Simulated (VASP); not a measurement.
**VASP inputs for LaYN2 (ordered alloy on wurtzite lattice)**

INCAR

```
NSW = 40
NELM = 120
EDIFFG = -5E-3
ISIF = 3
EDIFF = 1E-7
LASPH = .TRUE.
GGA = CA
IBRION = 2
NBANDS = 24
LWAVE = .FALSE.
LREAL = .FALSE.
LCHARG = .FALSE.
ISMEAR = -1
ENCUT = 600
SIGMA = 0.02
PREC = Accurate
```

KPOINTS

```
KPOINTS created by Atomic Simulation Environment
0
Gamma
6 6 4
0 0 0
```

POSCAR

```
Y  La N
 1.0000000000000000
     4.0268671749564815   -0.0000000000000000   -0.0000000000000001
    -2.0134335874782407    3.4873692711779891    0.0000000000000000
    -0.0000000000000002   -0.0000000000000000    5.6741212958046239
 Y   La  N
   1   1   2
Cartesian
 -0.0000000000000001  2.3249128474519929 -0.1029622212500365
  2.0134335874782412  1.1624564237259964  2.6709202026939716
 -0.0000000000000002  2.3249128474519929  2.1511249540176842
  2.0134335874782412  1.1624564237259964  5.2106293321964738
```

VASP ran with the recommended LDA PAW datasets (32 valence electrons in the cell).

Question: What does this run give?

Answer: relaxed cell vector lengths 4.012, 4.012, 5.360 Å; relaxed cell volume 74.72 Å³.

Time and hardware: the LDA relaxation behind this (4 atoms in its input) took 66 s of wall time on one MPI rank of Intel Xeon Platinum 8488C. Command: `mpirun -np 1 vasp_std`. The host was shared with other jobs.
